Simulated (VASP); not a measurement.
# CeBi2ClO4 (P1) in VASP: single point with BLYP

Aim: the single point of CeBi2ClO4 with BLYP.

Everything below comes from runs of VASP 6.6.1. Logs are shortened: lines on timing, memory, paths and dates and some standing lists are left out, and cuts for length are marked.

## 1. Starting point

The typed cell holds 8 atoms: a = 3.816 Å, b = 3.798 Å, c = 8.997 Å, α = 90.34°, β = 90.18°, γ = 90.05°.

The cell was built by a generator and needn't be a form met in nature.

## 2. Single point, BLYP

File INCAR:

```
SYSTEM = CeBi2ClO4
PREC = Accurate ; ENCUT = 520
EDIFF = 1E-6 ; ISMEAR = -1
SIGMA = 0.1 ; LREAL = .FALSE.
LASPH = .TRUE. ; NELM = 80
ALGO = Fast ; ISIF = 2
LWAVE = .FALSE. ; LCHARG = .TRUE.
GGA = B5 ; ALDAX = 1.0
AGGAX = 1.0 ; AGGAC = 1.0
ALDAC = 0.0 ; LELF = .TRUE.
LVHAR = .TRUE. ; NBANDS = 46
```

File KPOINTS:

```
Automatic mesh
0
Gamma
  5 5 2
  0 0.5 0.5
```

File POSCAR:

```
CeBi2ClO4
1.0
    3.8156210000     -0.0015550000     -0.0061200000
   -0.0015550000      3.7980960000     -0.0113010000
   -0.0143970000     -0.0265850000      8.9974340000
Cl Ce Bi O
1 1 2 4
Direct
    0.0082260000      0.0007670000      0.5092620000
    0.0089860000      0.0045260000      0.9806500000
    0.5197940000      0.5123630000      0.7244170000
    0.5151410000      0.5205880000      0.2728380000
    0.5155470000      0.9994420000      0.8422210000
    0.9819180000      0.5308750000      0.8400460000
    0.4802160000      0.0251050000      0.1681030000
    0.0132030000      0.4790910000      0.1574130000
```

Potentials or basis: VASP PAW PBE potentials, release 64 (Cl, Ce, Bi_d, O).

On the command line:

```bash
$ cat potpaw_PBE.64/Cl/POTCAR potpaw_PBE.64/Ce/POTCAR potpaw_PBE.64/Bi_d/POTCAR potpaw_PBE.64/O/POTCAR > POTCAR
$ mpirun -np 1 vasp_std > vasp.out
```

OUTCAR:

```text
SYSTEM = CeBi2ClO4
   PREC = Accurate
   ENCUT = 520
   EDIFF = 1E-6
   ISMEAR = -1
   LREAL = .FALSE.
   LASPH = .TRUE.
   NELM = 80
   ISIF = 2
   GGA = B5

 ion  position               nearest neighbor table
   1  0.008  0.001  0.509-   3 3.27
   2  0.009  0.005  0.981-   6 2.20   5 2.25   5 2.30   6 2.37   8 2.40   7 2.46   8 2.56   3 3.49
                             3 3.54   3 3.55
   3  0.520  0.512  0.724-   6 2.05   5 2.13   5 2.22   6 2.30   1 3.27   2 3.49   2 3.54   2 3.55

   4  0.515  0.521  0.273-   7 2.10   7 2.14   8 2.17   8 2.18
   5  0.516  0.999  0.842-   3 2.13   3 2.22   2 2.25   2 2.30
   6  0.982  0.531  0.840-   3 2.05   2 2.20   3 2.30   2 2.37
   7  0.480  0.025  0.168-   4 2.10   4 2.14   2 2.46
   8  0.013  0.479  0.157-   4 2.17   4 2.18   2 2.40   2 2.56

  LATTYP: Found a triclinic cell.
 ALAT       =     9.7455187642
 B/A-ratio  =     0.3897291897
 C/A-ratio  =     0.3915262304
 COS(alpha) =     0.0008121737
 COS(beta)  =     0.0032735183
 COS(gamma) =     0.3842548609

  Lattice vectors:

 A1 = (  -0.0159520000,   3.7715110000,   8.9861330000)
 A2 = (  -0.0015550000,   3.7980960000,  -0.0113010000)
 A3 = (  -3.8156210000,   0.0015550000,   0.0061200000)

Analysis of symmetry for initial positions (statically):
=====================================================================
 Subroutine PRICEL returns:
 Original cell was already a primitive cell.

 Routine SETGRP: Setting up the symmetry group for a
 triclinic supercell.

 Subroutine GETGRP returns: Found  1 space group operations
 (whereof  1 operations were pure point group operations)
 out of a pool of  2 trial point group operations.

The static configuration has the point symmetry C_1 .

Analysis of symmetry for dynamics (positions and initial velocities):
=====================================================================
 Subroutine PRICEL returns:
 Original cell was already a primitive cell.

 Routine SETGRP: Setting up the symmetry group for a
 triclinic supercell.

 Subroutine GETGRP returns: Found  1 space group operations
 (whereof  1 operations were pure point group operations)
 out of a pool of  2 trial point group operations.

The dynamic configuration has the point symmetry C_1 .

 Subroutine INISYM returns: Found  1 space group operations
 (whereof  1 operations are pure point group operations),
 and found     1 'primitive' translations

----------------------------------------------------------------------------------------

                                     Primitive cell

  volume of cell :     130.3902

  direct lattice vectors                    reciprocal lattice vectors
     3.815621000 -0.001555000 -0.006120000     0.262081254  0.000108549  0.000419683
    -0.001555000  3.798096000 -0.011301000     0.000108549  0.263292177  0.000778131
    -0.014397000 -0.026585000  8.997434000     0.000178402  0.000330775  0.111144062

  length of vectors
     3.815626225  3.798113131  8.997484794     0.262081613  0.263293349  0.111144697

  position of ions in fractional coordinates (direct lattice)
     0.008226000  0.000767000  0.509262000
     0.008986000  0.004526000  0.980650000
     0.519794000  0.512363000  0.724417000
     0.515141000  0.520588000  0.272838000
     0.515547000  0.999442000  0.842221000
     0.981918000  0.530875000  0.840046000
     0.480216000  0.025105000  0.168103000
     0.013203000  0.479091000  0.157413000

  ion indices of the primitive-cell ions
   primitive index   ion index
                 1           1
                 2           2
                 3           3
                 4           4
                 5           5
                 6           6
                 7           7
                 8           8

----------------------------------------------------------------------------------------

 KPOINTS: Automatic mesh

Automatic generation of k-mesh.
 Grid dimensions read from file:
 generate k-points for:    5    5    2

 Generating k-lattice:

  Cartesian coordinates                     Fractional coordinates (reciprocal lattice)
     0.052416251  0.000021710  0.000083937     0.200000000  0.000000000  0.000000000
     0.000021710  0.052658435  0.000155626    -0.000000000  0.200000000 -0.000000000
     0.000089201  0.000165388  0.055572031     0.000000000 -0.000000000  0.500000000

  Length of vectors
     0.052416323  0.052658670  0.055572349

  Shift w.r.t. Gamma in fractional coordinates (k-lattice)
     0.000000000  0.500000000  0.500000000

 Subroutine IBZKPT returns following result:
 ===========================================

 Found     25 irreducible k-points:

 Following reciprocal coordinates:
            Coordinates               Weight
  0.000000  0.100000  0.250000      2.000000
  0.200000  0.100000  0.250000      2.000000
  0.400000  0.100000  0.250000      2.000000
 -0.400000  0.100000  0.250000      2.000000
 -0.200000  0.100000  0.250000      2.000000
 -0.000000  0.300000  0.250000      2.000000
[... 16 lines left out ...]
  0.400000 -0.100000  0.250000      2.000000
 -0.400000 -0.100000  0.250000      2.000000
   k-points           NKPTS =     25   k-points in BZ     NKDIM =     25   number of bands    NBANDS=     46
   number of dos      NEDOS =    301   number of ions     NIONS =      8
   total plane-waves  NPLWV =  54880
   dimension x,y,z NGX =    28 NGY =   28 NGZ =   70
   dimension x,y,z NGXF=    56 NGYF=   56 NGZF=  140
   ions per type =               1   1   2   4
   NGX,Y,Z   is equivalent  to a cutoff of  12.20, 12.26, 12.93 a.u.
   NGXF,Y,Z  is equivalent  to a cutoff of  24.40, 24.51, 25.87 a.u.
 SYSTEM =  CeBi2ClO4
   PREC   = accura    normal or accurate (medium, high low for compatibility)
   ISTART =      0    job   : 0-new  1-cont  2-samecut
   ICHARG =      2    charge: 1-file 2-atom 10-const
   ISPIN  =      1    spin polarized calculation?
   LNONCOLLINEAR =      F non collinear calculations
   LSORBIT =      F    spin-orbit coupling
   LASPH  =      T    aspherical Exc in radial PAW
   ENCUT  =  520.0 eV  38.22 Ry    6.18 a.u.   7.09  7.06 16.73*2*pi/ulx,y,z
   NELM   =     80;   NELMIN=  2; NELMDL= -5     # of ELM steps
   EDIFF  = 0.1E-05   stopping-criterion for ELM
   LREAL  =      F    real-space projection
   EDIFFG = 0.1E-04   stopping-criterion for IOM
   NSW    =      0    number of steps for IOM
   IBRION =     -1    ionic relax: 0-MD 1-quasi-New 2-CG
   NFREE  =      0    steps in history (QN), initial steepest desc. (CG)
   ISIF   =      2    stress and relaxation
   ISYM   =      2    0-nonsym 1-usesym 2-fastsym
   POTIM  = 0.5000    time-step for ionic-motion
   TEBEG  =    0.0;   TEEND  =   0.0 temperature during run
   PSTRESS=    0.0 pullay stress
   NELECT =      73.0000    total number of electrons
   NUPDOWN=      -1.0000    fix difference up-down
   EMIN   =  10.00;   EMAX   =-10.00  energy-range for DOS
   EFERMI =   0.00;   METHOD = LEGACY
   ISMEAR =    -1;   SIGMA  =   0.10  broadening in eV -4-tet -1-fermi 0-gaus
   EFERMI_NEDOS =   21; number of points for ismear=-14 and -15
   IALGO  =     68    algorithm
   IMIX   =      4    mixing-type and parameters
     AMIX     =   0.40;   BMIX     =  1.00
     AMIX_MAG =   1.60;   BMIX_MAG =  1.00
  volume/ion in A,a.u.               =      16.30       109.99
  Fermi-wavevector in a.u.,A,eV,Ry     =   1.349276  2.549762 24.770034  1.820546
  Thomas-Fermi vector in A             =   2.476876
   LORBIT       =      0    0 simple, 1 ext, 2 COOP (PROOUT), +10 PAW based schemes
   GGA     = B5    functional components
   LHFCALC =     F    Hartree Fock is set to
   AEXX    =    0.0000 exact exchange contribution
   IVDW    =     0    specifies the selected vdW correction
   LEPSILON=     F    determine dielectric tensor
   LRPA    =     F    only Hartree local field effects (RPA)
 non-spin polarized calculation
 RMM-DIIS sequential band-by-band and
  energy-cutoff  :      520.00
  volume of cell :      130.39
 maximum number of plane-waves:      3524
   NGX = 15   NGY = 15   NGZ = 33

 number of electron      72.9999991 magnetization

 Free energy of the ion-electron system (eV)
  ---------------------------------------------------
  ext. energy  EPLUGINS =         0.00000000
  ---------------------------------------------------
  free energy    TOTEN  =       -46.08101558 eV

  energy without entropy =      -45.83533776  energy(sigma->0) =      -45.95817667

 E-fermi :   9.0661     XC(G=0): -10.1362

 val. band max:        9.0619921806   @ k =   0.2000   0.1000   0.2500
 cond. band min:       9.0725778141   @ k =  -0.2000  -0.1000   0.2500
 fundamental gap:      0.0105856335
 Fermi energy:         9.0661275558

 k-point     1 :       0.0000    0.1000    0.2500
  band No.  band energies     occupation
      1     -25.8863      2.00000
      2     -16.2064      2.00000
      3     -15.8714      2.00000
      4     -15.7981      2.00000
      5     -15.7394      2.00000
      6     -15.7065      2.00000
[... 38 lines left out ...]
     45      10.0739      0.00008
     46      11.7750      0.00000

 k-point     2 :       0.2000    0.1000    0.2500
  band No.  band energies     occupation
      1     -25.8576      2.00000
      2     -16.1780      2.00000
      3     -15.9116      2.00000
      4     -15.7992      2.00000
      5     -15.7294      2.00000
      6     -15.7144      2.00000
[... 38 lines left out ...]
     45      10.4573      0.00000
     46      11.2079      0.00000

 k-point     3 :       0.4000    0.1000    0.2500
  band No.  band energies     occupation
      1     -25.8103      2.00000
      2     -16.1287      2.00000
      3     -15.9902      2.00000
      4     -15.7979      2.00000
      5     -15.7279      2.00000
      6     -15.7059      2.00000
[... 1018 lines left out ...]
     45      10.9364      0.00000
     46      12.2599      0.00000

 k-point    24 :      -0.4000   -0.1000    0.2500
  band No.  band energies     occupation
      1     -25.8103      2.00000
      2     -16.1287      2.00000
      3     -15.9902      2.00000
      4     -15.7979      2.00000
      5     -15.7279      2.00000
      6     -15.7059      2.00000
[... 38 lines left out ...]
     45      10.9713      0.00000
     46      11.4340      0.00000

 [... further k-points ...]

------------------------ aborting loop because EDIFF is reached ----------------------------------------

  FORCE on cell =-STRESS in cart. coord.  units (eV):
  Direction    XX          YY          ZZ          XY          YZ          ZX
  --------------------------------------------------------------------------------------
  -------------------------------------------------------------------------------------
  Total       21.9682759     23.4425842     14.5710403     -0.3128255      2.7201788      2.8803382
  in kB      269.9365699    288.0522265    179.0425730     -3.8438632     33.4243673     35.3923365
  external PRESSURE =     245.6771232 kB  Pullay stress =       0.0000000 kB

 VOLUME and BASIS-vectors are now :
 -----------------------------------------------------------------------------
  energy-cutoff  :      520.00
  volume of cell :      130.39
      direct lattice vectors                 reciprocal lattice vectors
     3.815621000 -0.001555000 -0.006120000     0.262081254  0.000108549  0.000419683
    -0.001555000  3.798096000 -0.011301000     0.000108549  0.263292177  0.000778131
    -0.014397000 -0.026585000  8.997434000     0.000178402  0.000330775  0.111144062

 POSITION                                       TOTAL-FORCE (eV/Angst)
 -----------------------------------------------------------------------------------
      0.02405     -0.01064      4.58199        -0.039515      0.063210      0.243222
      0.02016     -0.00889      8.82323         0.325222      0.804886      4.039786
      1.97211      1.92594      6.50892        -1.570009     -0.629749     -4.393724
      1.96085      1.96919      2.44581         0.043734      0.280319      3.001003
      1.95345      3.77278      7.56338        -0.884448      1.021852      0.083016
      3.73371      1.99245      7.54625         1.992796     -1.462961      0.215038
      1.82986      0.09014      1.50927         0.670624     -1.173948     -2.019021
      0.04737      1.81543      1.41082        -0.538404      1.096391     -1.169318
 -----------------------------------------------------------------------------------
    total drift:                                0.000233     -0.001204     -0.001363

  FREE ENERGIE OF THE ION-ELECTRON SYSTEM (eV)
  ---------------------------------------------------
  free  energy   TOTEN  =       -46.0810155842 eV

  energy  without entropy=      -45.8353377604  energy(sigma->0) =      -45.95817667
```

Wall time 13 min (1 thread of Intel Xeon Platinum 8375C at 2.90GHz (Ice Lake), shared host); peak memory 0.33 GiB.

Results:

| Property | Result |
| --- | --- |
| Free energy | -46.0810 eV |
| Pressure | 24.6 GPa |
| Largest force | 4.708 eV/Å |
| Band gap on the k mesh | none (metal or under the smearing width) |

Forces on the atoms (eV/Å):
```
Cl  -0.040  0.063  0.243
Ce   0.325  0.805  4.040
Bi  -1.570 -0.630 -4.394
Bi   0.044  0.280  3.001
O   -0.884  1.022  0.083
O    1.993 -1.463  0.215
O    0.671 -1.174 -2.019
O   -0.538  1.096 -1.169
```

Stress tensor (GPa, compression positive):
```
26.99 -0.38  3.54
-0.38 28.81  3.34
 3.54  3.34 17.90
```

Levels at points of the mesh, in eV from the Fermi level:
| k point | band 34 | band 35 | band 36 | band 37 | band 38 | band 39 |
| --- | --- | --- | --- | --- | --- | --- |
| (0.00, 0.10, 0.25) | -3.91 | -3.60 | -3.22 | -0.68 | 0.23 | 0.28 |

Caveat: so large a pressure means that the cell lies far from this level's equilibrium, or that cutoff or potentials fall short; the potentials were made for another functional, which shifts forces and pressure; spin-orbit coupling is left out, which moves the levels of the heavy elements; an odd number of electrons without spin polarisation forces a metal; a magnetic or distorted state may lie lower; the run has no spin polarisation; without U or exact exchange the f levels are misplaced, which can close gaps and shift moments and volumes. Spin polarisation is off, so any magnetic state and its effect on volume and gap are missing.
